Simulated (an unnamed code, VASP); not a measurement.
# H2C15 (armchair C ribbon N=15 H edges) in two plane-wave programs

One calculation is typed for both programs; each brings its own data sets. How far apart do they land? Of the first pair: The structure shown is the start of the unnamed-code relaxation below; VASP solves that cell, so the two are compared at the walk's first step.

Calculated with the unnamed code; plane waves, with VASP 6.6.1 beside it; PBE.

### Step 1. Set-up

The cell holds 34 atoms: 30 C and 4 H. Cell: a = 26.070 Å, b = 7.000 Å, c = 4.260 Å, α = 90.0°, β = 90.0°, γ = 90.0°. Vacuum lies along a and b. The structure's axis is c.

### Step 2. The unnamed code: relaxation, PBE

The unnamed code runs on its default PAW (the set named soft_2) files.

The two programs are compared at the cell with which this relaxation starts, whose forces are those of its first step.

input.yaml

```yaml
crystal:
  lattice:
    - [26.07, 0.0, 0.0]
    - [0.0, 7.0, 0.0]
    - [0.0, 0.0, 4.26]
  atoms:
    - { symbol: C, position: [0.169798511, 0.5, 0.0] }
    - { symbol: C, position: [0.264141133, 0.5, 0.0] }
    - { symbol: C, position: [0.358483754, 0.5, 0.0] }
    - { symbol: C, position: [0.452826376, 0.5, 0.0] }
    - { symbol: C, position: [0.547168998, 0.5, 0.0] }
    - { symbol: C, position: [0.641511619, 0.5, 0.0] }
    - { symbol: C, position: [0.735854241, 0.5, 0.0] }
    - { symbol: C, position: [0.830196863, 0.5, 0.0] }
    - { symbol: C, position: [0.169798511, 0.5, 0.333333333] }
    - { symbol: C, position: [0.264141133, 0.5, 0.333333333] }
    - { symbol: C, position: [0.358483754, 0.5, 0.333333333] }
    - { symbol: C, position: [0.452826376, 0.5, 0.333333333] }
    - { symbol: C, position: [0.547168998, 0.5, 0.333333333] }
    - { symbol: C, position: [0.641511619, 0.5, 0.333333333] }
    - { symbol: C, position: [0.735854241, 0.5, 0.333333333] }
    - { symbol: C, position: [0.830196863, 0.5, 0.333333333] }
    - { symbol: H, position: [0.134253932, 0.5, 0.458920188] }
    - { symbol: H, position: [0.865741442, 0.5, 0.458920188] }
    - { symbol: C, position: [0.216969822, 0.5, 0.5] }
    - { symbol: C, position: [0.311312444, 0.5, 0.5] }
    - { symbol: C, position: [0.405655065, 0.5, 0.5] }
    - { symbol: C, position: [0.499997687, 0.5, 0.5] }
    - { symbol: C, position: [0.594340308, 0.5, 0.5] }
    - { symbol: C, position: [0.68868293, 0.5, 0.5] }
    - { symbol: C, position: [0.783025552, 0.5, 0.5] }
    - { symbol: C, position: [0.216969822, 0.5, 0.833333333] }
    - { symbol: C, position: [0.311312444, 0.5, 0.833333333] }
    - { symbol: C, position: [0.405655065, 0.5, 0.833333333] }
    - { symbol: C, position: [0.499997687, 0.5, 0.833333333] }
    - { symbol: C, position: [0.594340308, 0.5, 0.833333333] }
    - { symbol: C, position: [0.68868293, 0.5, 0.833333333] }
    - { symbol: C, position: [0.783025552, 0.5, 0.833333333] }
    - { symbol: H, position: [0.134253932, 0.5, 0.874413146] }
    - { symbol: H, position: [0.865741442, 0.5, 0.874413146] }
kpoints:
  mp_grid: { grid: [1, 1, 19] }
scf:
  occupations: { method: fermi_dirac, width: 0.05 }
hamiltonian:
  xc: pbe
relax:
  cell: { fix: [a, b, alpha, beta, gamma] }
  max_steps: 45
  f_tol: 0.03
```

On the command line:

```
$ dft run input.yaml --threads 4 --pin off --max-ram 16384MiB --backend cpu --events-out ev --progress --plain --runs-dir out
```

Numbers of over 12 decimals in the logs are rounded to 6 here.

Output:

```text
Engine: dft, aarch64-unknown-linux-gnu
Pseudopotentials: kind: paw
Pseudopotential: C, paw, valence charge 4, recommended cutoff 420 eV (normal), C.paw
Pseudopotential: H, paw, valence charge 1, recommended cutoff 420 eV (normal), H.paw
Functional definition: PBE
  parameter kappa = 0.804
  parameter beta = 0.066725
  exchange = pbe_x(kappa = kappa, mu = beta*pi^2/3)
  correlation = pbe_c(beta = beta)
Crystal: 34 atoms, lattice volume = 777.407 Å³
Basis set: ecut = 420 eV, 15187 PW (Γ), exchange–correlation on 360×96×60 points (8 copies of the dense FFT grid, shifted against one another)
Bands: 96, of which v1, the nominal top of the filled ones, is band 62 counted from 1 (61 counted from 0)
Symmetry: 8 space group operations
Space group: Pmmm (ITA 47), of the structure as read, at distance tolerance 9.2e-5 Å
k-points: 10 of 19
Non-local potential: C, projectors of the file, l = 0: 2, l = 1: 2, l = 2: 1
Non-local potential: H, projectors of the file, l = 0: 2, l = 1: 1
PAW form: soft (Blöchl's): semilocal exchange-correlation on the pseudo side does not see the compensation charge
PAW one-centre angular grid: C, 110 points (default); XC on 64 Gauss nodes
PAW one-centre angular grid: H, 110 points (default); XC on 64 Gauss nodes
Initial density: superposition of atomic densities (neutral atoms: chi_scale 0, normalization atom), corrected by the library's trained network
Initial wavefunctions: pseudopotential atomic-orbital guess
Functional: x = pbe(κ = 0.804, μ = 0.219515), c = pbe(β = 0.066725)
SCF iter   1: F=—  HF=-7591.263781 eV  |F-HF|=—  |Δ(HF+E_count)|=         —  Δρ=2.61e-3  dr2=1.56e-1  ethr=1.77e-3  ⟨swp⟩=10.2  Hψ=5660  notcnv=0  defer=178
preconditioner: auto → Resta (q_TF=auto, 2.009 Å⁻¹)  ε∞=2.0  [insulator: Δε(μ)=0.435 eV  Ē_g=14.493 eV  σ=0.050 eV  W_gap=0.97  n_scr=118 (ndim 8)  ℏωp=14.8 eV  f_vac=0.580  D(μ)=0.05/eV (n_scr^D=0)  ε∞_Penn≈2.0  vacuum switching on, ρ_ref=1.5e-2 e/Å³]
SCF iter   2: F=—  HF=-7591.246278 eV  |F-HF|=—  |Δ(HF+E_count)|=   1.75e-2  Δρ=2.02e-3  dr2=1.03e-1  ethr=1.26e-4  ⟨swp⟩=2.1  Hψ=1499  notcnv=0  defer=270
SCF iter   3: F=—  HF=-7591.233908 eV  |F-HF|=—  |Δ(HF+E_count)|=   1.24e-2  Δρ=1.06e-3  dr2=2.29e-2  ethr=8.28e-5  ⟨swp⟩=2.0  Hψ=1037  notcnv=0  defer=270
SCF iter   4: F=—  HF=-7591.231354 eV  |F-HF|=—  |Δ(HF+E_count)|=   2.55e-3  Δρ=5.18e-4  dr2=3.67e-3  ethr=1.85e-5  ⟨swp⟩=1.8  Hψ=1051  notcnv=0  defer=270
SCF iter   5: F=—  HF=-7591.232088 eV  |F-HF|=—  |Δ(HF+E_count)|=   7.34e-4  Δρ=1.82e-4  dr2=1.92e-4  ethr=2.96e-6  ⟨swp⟩=2.6  Hψ=1634  notcnv=0  defer=272
SCF iter   6: F=—  HF=-7591.232500 eV  |F-HF|=—  |Δ(HF+E_count)|=   4.12e-4  Δρ=6.57e-5  dr2=3.20e-5  ethr=1.55e-7  ⟨swp⟩=2.0  Hψ=1144  notcnv=0  defer=272
SCF iter   7: F=—  HF=-7591.232763 eV  |F-HF|=—  |Δ(HF+E_count)|=   2.62e-4  Δρ=1.67e-5  dr2=2.50e-6  ethr=2.58e-8  ⟨swp⟩=2.0  Hψ=1159  notcnv=0  defer=272
SCF iter   8: F=—  HF=-7591.232762 eV  |F-HF|=—  |Δ(HF+E_count)|=   5.65e-7  Δρ=5.57e-6  dr2=1.51e-7  ethr=2.02e-9  ⟨swp⟩=2.0  Hψ=1206  notcnv=0  defer=272
SCF iter   9: F=-7591.232763 eV  HF=-7591.232763 eV  |F-HF|=3.87e-8  |Δ(HF+E_count)|=   1.00e-6  Δρ=1.84e-6  dr2=3.06e-8  ethr=8.06e-11  ⟨swp⟩=4.0  Hψ=2859  notcnv=0
SCF 1 converged in 9 iterations: F = -7591.232763 eV  dr2 = 3.06e-8
  greatest PAW one-centre occupation: 0.674 electrons in one spin orbital (limit 2), on the C atom at site 9 (counted from 0), in its partial waves of l = 0
relax step   1: F+E_penalty+E_count = -7591.23276332 eV  Δ(F+E_penalty+E_count) = +0.000e0 eV  max|allowed force component| = 2.336e0 eV/Å  Δτ_max = 0.0000 Å  P = +0.733 GPa  Ω = 777.407 Å³  fix = [a, b, alpha, beta, gamma]  reactions: a +0.766, b +0.115 GPa  (9 SCF iters, dr2 threshold 1.00e-7 eV, accepted)
Crystal: 34 atoms, lattice volume = 781.253 Å³
Basis set: ecut = 420 eV, 15279 PW (Γ), exchange–correlation on 360×96×60 points (8 copies of the dense FFT grid, shifted against one another)
Initial density: handed on by an earlier stage of this run
Initial wavefunctions: those handed on with the density
iter 1 solved again at ethr=6.59e-5 eV; its pass at ethr=3.10e-3 eV (dr2=8.17e-2 eV) is discarded
[...]
preconditioner: auto → Resta (q_TF=auto, 2.008 Å⁻¹)  ε∞=2.1  [insulator: Δε(μ)=0.470 eV  Ē_g=14.158 eV  σ=0.050 eV  W_gap=0.98  n_scr=118 (ndim 8)  ℏωp=14.8 eV  f_vac=0.585  D(μ)=0.04/eV (n_scr^D=0)  ε∞_Penn≈2.1  vacuum switching on, ρ_ref=1.5e-2 e/Å³]
SCF iter   2: F=—  HF=-7591.435473 eV  |F-HF|=—  |Δ(HF+E_count)|=   1.79e-2  Δρ=1.56e-3  dr2=2.19e-2  ethr=6.59e-5  ⟨swp⟩=3.6  Hψ=1872  notcnv=0  defer=14
SCF iter   3: F=—  HF=-7591.435250 eV  |F-HF|=—  |Δ(HF+E_count)|=   2.23e-4  Δρ=8.67e-4  dr2=2.17e-2  ethr=1.77e-5  ⟨swp⟩=2.8  Hψ=1494  notcnv=0  defer=26
[...]
Initial wavefunctions: pseudopotential atomic-orbital guess (no wavefunctions were taken with the density)
iter 1 solved again at ethr=5.24e-7 eV; its pass at ethr=3.10e-3 eV (dr2=6.49e-4 eV) is discarded
SCF iter   1: F=—  HF=-7591.455354 eV  |F-HF|=—  |Δ(HF+E_count)|=         —  Δρ=3.61e-5  dr2=9.88e-7  ethr=5.24e-7  ⟨swp⟩=15.9  Hψ=12309  notcnv=0  defer=25
[...]
basis re-selected at this cell: Δ(F+E_penalty+E_count) = -5.876e-3 eV, ΔP = +0.010 GPa vs the last step (what re-selecting the basis moved, of the pressure what is left beyond the Pulay correction that the steps carried, after the strain that the cell walked since its last selection, with what the two solves' SCF thresholds leave and, on support functions, any second-order correction that the steps lacked; it is no m [...]
SCF converged after 7 iterations
Free energy (F): -7591.456093 eV
Harris-Foulkes:  -7591.456093 eV  (|F-HF|=7.12e-9)
Internal energy: -7591.455624 eV  (E = F + TS)
E sigma→0 (E₀):  -7591.455858 eV
Entropy (-TS):   -0.000469 eV (-0.014 meV/atom)
Fermi energy:    -0.148561 eV
--- Per-component energies (eV) ---
  E_band       = -1134.723056
  E_kinetic    = 2776.836089
  E_local      = -28007.321401  (includes V_loc(G=0)·N_el)
  E_nonlocal   = 825.800792
  E_hartree    = 12651.239674
  E_xc         = -1473.706572
  E_vxc        = -1825.859642  (∫ρ·V_xc dr)
  E_paw        = -2982.386873  (= ΣΔE_a)
  E_vpaw       = -206.653099  (= ΣTr[D̂ρ^β])
  E_aug_tail   = -0.005376  (compensation charges beyond the density's cutoff)
  E_ewald      = 8618.088043
  E_smearing   = -0.000469  (= −TS)
  E_closure    = 0.000000  (closes the sum)
  Σ components = -7591.456093   (vs F -7591.456093, Δ=0.00e0)
--- Forces (eV/Å), atoms counted from 1 ---
  atom   1  C     -0.00309222    -0.00000000     0.00384658
  atom   2  C     -0.00640653     0.00000000    -0.00393575
  atom   3  C      0.00004499     0.00000000    -0.01348296
  atom   4  C      0.00565963     0.00000000    -0.00342560
  atom   5  C     -0.00565963     0.00000000    -0.00342560
  atom   6  C     -0.00004499     0.00000000    -0.01348296
  atom   7  C      0.00640653     0.00000000    -0.00393575
  atom   8  C      0.00309222    -0.00000000     0.00384658
  atom   9  C     -0.00309222     0.00000000    -0.00384658
  atom  10  C     -0.00640653    -0.00000000     0.00393575
  atom  11  C      0.00004499    -0.00000000     0.01348296
  atom  12  C      0.00565963    -0.00000000     0.00342560
  atom  13  C     -0.00565963    -0.00000000     0.00342560
  atom  14  C     -0.00004499    -0.00000000     0.01348296
  atom  15  C      0.00640653    -0.00000000     0.00393575
  atom  16  C      0.00309222     0.00000000    -0.00384658
  atom  17  H      0.00425181    -0.00000000     0.00160176
  atom  18  H     -0.00425181    -0.00000000     0.00160176
  atom  19  C      0.00168314     0.00000000    -0.01633468
  atom  20  C      0.00670488     0.00000000    -0.00245653
  atom  21  C     -0.00654545     0.00000000    -0.00495078
  atom  22  C      0.00000000     0.00000000    -0.01240685
  atom  23  C      0.00654545     0.00000000    -0.00495078
  atom  24  C     -0.00670488     0.00000000    -0.00245653
  atom  25  C     -0.00168314     0.00000000    -0.01633468
  atom  26  C      0.00168314    -0.00000000     0.01633468
  atom  27  C      0.00670488    -0.00000000     0.00245653
  atom  28  C     -0.00654545    -0.00000000     0.00495078
  atom  29  C     -0.00000000    -0.00000000     0.01240685
  atom  30  C      0.00654545    -0.00000000     0.00495078
  atom  31  C     -0.00670488    -0.00000000     0.00245653
  atom  32  C     -0.00168314    -0.00000000     0.01633468
  atom  33  H      0.00425181     0.00000000    -0.00160176
  atom  34  H     -0.00425181     0.00000000    -0.00160176
  max |Σ_I F_I| component: 2.60e-18 eV/Å
--- Stress (GPa, compression-positive) ---
       -0.008990       0.000000       0.000000
        0.000000       0.131440      -0.000000
        0.000000      -0.000000       0.005814
  P = ⅓ Tr σ = 0.0428 GPa (0.428 kbar)
--- Relaxed structure (4 steps of the walk, 4 accepted, 1 SCFs on fresh bases) ---
  F+E_penalty+E_count = -7591.45609306 eV   max|allowed force component| = 1.633e-2 eV/Å   (the final SCF, on the basis selected at the relaxed cell)
  cell:  # Å, volume = 782.2001 Å³
    - [26.07, 0, 0]
    - [0, 7.0, 0]
    - [0, 0, 4.286263]
  atoms:
    - { symbol: C, position: [0.170136, 0.500000, 0.00675153] }
    - { symbol: C, position: [0.263516, 0.500000, -8.32012310966637e-5] }
    - { symbol: C, position: [0.358210, 0.500000, -0.000379854] }
    - { symbol: C, position: [0.452780, 0.500000, 0.000252998] }
    - { symbol: C, position: [0.547220, 0.500000, 0.000252998] }
    - { symbol: C, position: [0.641790, 0.500000, -0.000379854] }
    - { symbol: C, position: [0.736484, 0.500000, -8.320123109666416e-5] }
    - { symbol: C, position: [0.829864, 0.500000, 0.00675153] }
    - { symbol: C, position: [0.170136, 0.500000, 0.326582] }
    - { symbol: C, position: [0.263516, 0.500000, 0.333417] }
    - { symbol: C, position: [0.358210, 0.500000, 0.333713] }
    - { symbol: C, position: [0.452780, 0.500000, 0.333080] }
    - { symbol: C, position: [0.547220, 0.500000, 0.333080] }
    - { symbol: C, position: [0.641790, 0.500000, 0.333713] }
    - { symbol: C, position: [0.736484, 0.500000, 0.333417] }
    - { symbol: C, position: [0.829864, 0.500000, 0.326582] }
    - { symbol: H, position: [0.133391, 0.500000, 0.446646] }
    - { symbol: H, position: [0.866609, 0.500000, 0.446646] }
    - { symbol: C, position: [0.216323, 0.500000, 0.498791] }
    - { symbol: C, position: [0.311016, 0.500000, 0.500603] }
    - { symbol: C, position: [0.405413, 0.500000, 0.500147] }
    - { symbol: C, position: [0.5, 0.500000, 0.499750] }
    - { symbol: C, position: [0.594587, 0.500000, 0.500147] }
    - { symbol: C, position: [0.688984, 0.500000, 0.500603] }
    - { symbol: C, position: [0.783677, 0.500000, 0.498791] }
    - { symbol: C, position: [0.216323, 0.500000, 0.834542] }
    - { symbol: C, position: [0.311016, 0.500000, 0.832730] }
    - { symbol: C, position: [0.405413, 0.500000, 0.833186] }
    - { symbol: C, position: [0.5, 0.500000, 0.833583] }
    - { symbol: C, position: [0.594587, 0.500000, 0.833186] }
    - { symbol: C, position: [0.688984, 0.500000, 0.832730] }
    - { symbol: C, position: [0.783677, 0.500000, 0.834542] }
    - { symbol: H, position: [0.133391, 0.500000, 0.886687] }
    - { symbol: H, position: [0.866609, 0.500000, 0.886687] }
```

Elapsed: 70 s, on 4 threads of Arm Neoverse V2, shared host; peak memory 2.2 GiB.

In the SCF lines HF is the Harris–Foulkes energy and dr2 the Hartree energy of the density residual, in eV; the loop may stop once dr2 is under the threshold and the program's other checks hold. Hψ counts applications of the Hamiltonian.

### Step 3. VASP: single point, PBE, start cell, pair 1

The same cell, functional, mesh and smearing now go to VASP, with its own data sets.

Lines of VASP's logs that name or quote its potential files are left out.

INCAR

```
SYSTEM = H2C15
PREC = Accurate
ENCUT = 520
EDIFF = 1E-06
NELM = 120
ISMEAR = -1
SIGMA = 0.05
LREAL = Auto
ALGO = Normal
GGA = PE
NBANDS = 88
LORBIT = 11
LWAVE = .FALSE.
LCHARG = .FALSE.
ISIF = 2
LASPH = .TRUE.
GGA_COMPAT = .FALSE.
EFERMI = MIDGAP
KPAR = 4
```

POSCAR

```
H2C15
1.0
   26.0700000000      0.0000000000      0.0000000000
    0.0000000000      7.0000000000      0.0000000000
    0.0000000000      0.0000000000      4.2600000000
C H
30 4
Direct
    0.1698008055      0.5000000000      0.0000000000
    0.2641434599      0.5000000000      0.0000000000
    0.3584860759      0.5000000000      0.0000000000
    0.4528286920      0.5000000000      0.0000000000
    0.5471713080      0.5000000000      0.0000000000
    0.6415139241      0.5000000000      0.0000000000
    0.7358565401      0.5000000000      0.0000000000
    0.8301991945      0.5000000000      0.0000000000
    0.1698008055      0.5000000000      0.3333333333
    0.2641434599      0.5000000000      0.3333333333
    0.3584860759      0.5000000000      0.3333333333
    0.4528286920      0.5000000000      0.3333333333
    0.5471713080      0.5000000000      0.3333333333
    0.6415139241      0.5000000000      0.3333333333
    0.7358565401      0.5000000000      0.3333333333
    0.8301991945      0.5000000000      0.3333333333
    0.2169721519      0.5000000000      0.5000000000
    0.3113147679      0.5000000000      0.5000000000
    0.4056573840      0.5000000000      0.5000000000
    0.5000000000      0.5000000000      0.5000000000
    0.5943426160      0.5000000000      0.5000000000
    0.6886852321      0.5000000000      0.5000000000
    0.7830278481      0.5000000000      0.5000000000
    0.2169721519      0.5000000000      0.8333333333
    0.3113147679      0.5000000000      0.8333333333
    0.4056573840      0.5000000000      0.8333333333
    0.5000000000      0.5000000000      0.8333333333
    0.5943426160      0.5000000000      0.8333333333
    0.6886852321      0.5000000000      0.8333333333
    0.7830278481      0.5000000000      0.8333333333
    0.1342562332      0.5000000000      0.4589201878
    0.8657437668      0.5000000000      0.4589201878
    0.1342562332      0.5000000000      0.8744131455
    0.8657437668      0.5000000000      0.8744131455
```

KPOINTS

```
Automatic mesh
0
Gamma
1 1 19
0 0 0
```

PAW data sets: C and H (PBE family, release 64).

On the command line:

```
$ mpirun -np 4 vasp_std
```

Output:

```text
[banner, memory and clock lines left out]
running    4 mpi-ranks, on    1 nodes
[...]
LDA part: xc-table for (Slater+PW92), standard interpolation
 POSCAR, INCAR and KPOINTS ok, starting setup
[...]
entering main loop
       N       E                     dE             d eps       ncg     rms          rms(c)
DAV:   1     0.928899636175E+03    0.92890E+03   -0.51829E+04  1776   0.114E+03
DAV:   2    -0.167131593614E+03   -0.10960E+04   -0.10410E+04  2520   0.273E+02
DAV:   3    -0.307540912215E+03   -0.14041E+03   -0.13950E+03  2128   0.101E+02
DAV:   4    -0.311655769974E+03   -0.41149E+01   -0.41030E+01  2288   0.207E+01
[...]
DAV:  21    -0.289785516176E+03   -0.23430E-05   -0.22188E-07  1352   0.151E-03    0.503E-04
DAV:  22    -0.289785517292E+03   -0.11154E-05   -0.85963E-08  1328   0.797E-04    0.175E-04
DAV:  23    -0.289785517673E+03   -0.38151E-06   -0.31892E-08  1288   0.434E-04
   1 F= -.28978552E+03 E0= -.28978513E+03  d E =-.773140E-03
```

Parts of OUTCAR (step 3):

```text
  Total        4.6630545      0.3462197      7.4622297      0.0000000      0.0000000      0.0000000
  in kB        9.6101995      0.7135323     15.3790860      0.0000000      0.0000000      0.0000000
  external PRESSURE =       8.5676059 kB  Pullay stress =       0.0000000 kB

 POSITION                                       TOTAL-FORCE (eV/Angst)
 -----------------------------------------------------------------------------------
      4.42671      3.50000      0.00000         0.966421      0.000000      2.322836
      6.88622      3.50000      0.00000        -0.312258     -0.000000      0.005541
      9.34573      3.50000      0.00000         0.015232     -0.000000     -0.169148
     11.80524      3.50000      0.00000         0.084536     -0.000000      0.035410
     14.26476      3.50000      0.00000        -0.084536     -0.000000      0.035410
     16.72427      3.50000      0.00000        -0.015232     -0.000000     -0.169148
     19.18378      3.50000      0.00000         0.312258     -0.000000      0.005541
     21.64329      3.50000      0.00000        -0.966421     -0.000000      2.322836
      4.42671      3.50000      1.42000         0.966421     -0.000000     -2.322836
      6.88622      3.50000      1.42000        -0.312258     -0.000000     -0.005541
      9.34573      3.50000      1.42000         0.015232     -0.000000      0.169148
     11.80524      3.50000      1.42000         0.084536     -0.000000     -0.035410
     14.26476      3.50000      1.42000        -0.084536     -0.000000     -0.035410
     16.72427      3.50000      1.42000        -0.015232     -0.000000      0.169148
[...]
-----------------------------------------------------------------------------------
    total drift:                                0.000000     -0.000000      0.000142

  FREE ENERGIE OF THE ION-ELECTRON SYSTEM (eV)
  ---------------------------------------------------
  free  energy   TOTEN  =      -289.7855176734 eV

  energy  without entropy=     -289.7847445336  energy(sigma->0) =     -289.78513110

[... 3 further parts left out ...]
[key lines of the parts left out:]
E-fermi :  -0.9017
```

### Step 4. Side by side

Known differences besides the potentials themselves: the cutoff is 420 eV in the unnamed code and 520 eV in VASP (PREC = Accurate, projectors in real space). Total energies have different zeros and are not compared.

Forces on 7 of the 34 atoms, those with the largest forces and the largest differences (eV/Å; atoms numbered as in POSCAR):

```
atom        unnamed x, y, z           VASP x, y, z
  C1    0.984, 0.000, 2.336    0.966, 0.000, 2.323
  C8   -0.984, 0.000, 2.336   -0.966, 0.000, 2.323
  C9   0.984, 0.000, -2.336   0.966, 0.000, -2.323
 C16  -0.984, 0.000, -2.336  -0.966, 0.000, -2.323
 C23   0.435, 0.000, -0.667   0.434, 0.000, -0.667
 C24   -0.435, 0.000, 0.667   -0.434, 0.000, 0.667
 C30    0.435, 0.000, 0.667    0.434, 0.000, 0.667
```

The forces differ by 5.7 meV/Å r.m.s., which is 1.1 % of the r.m.s. force of 0.542 eV/Å (both taken over all components).

### Step 5. The unnamed code: relaxation, PBE

This run makes the geometry at which the two programs are then compared. The cell compared in this pair holds 782.20 Å³, against 777.41 Å³ for the pair before.

The structure compared here is the end of the unnamed-code relaxation.

This is the run of step 2 again, met here at its other cell.

(Continued in part 2 of 2.)

[Lines on the potential files, build, host, timing and source positions are cut from VASP's logs without a mark.]

[Logs are printed without paths, hosts, clocks, repeated set-up lines and the standing remarks that a program may print on its own settings, such as how far it seeks lower states.]

[Hosts, paths, dates, database ids (printed as entryN), source tags and the programs' standing remarks are cut or masked in the printed files.]

[VASP runs that did not converge can be left out without a line of their own.]
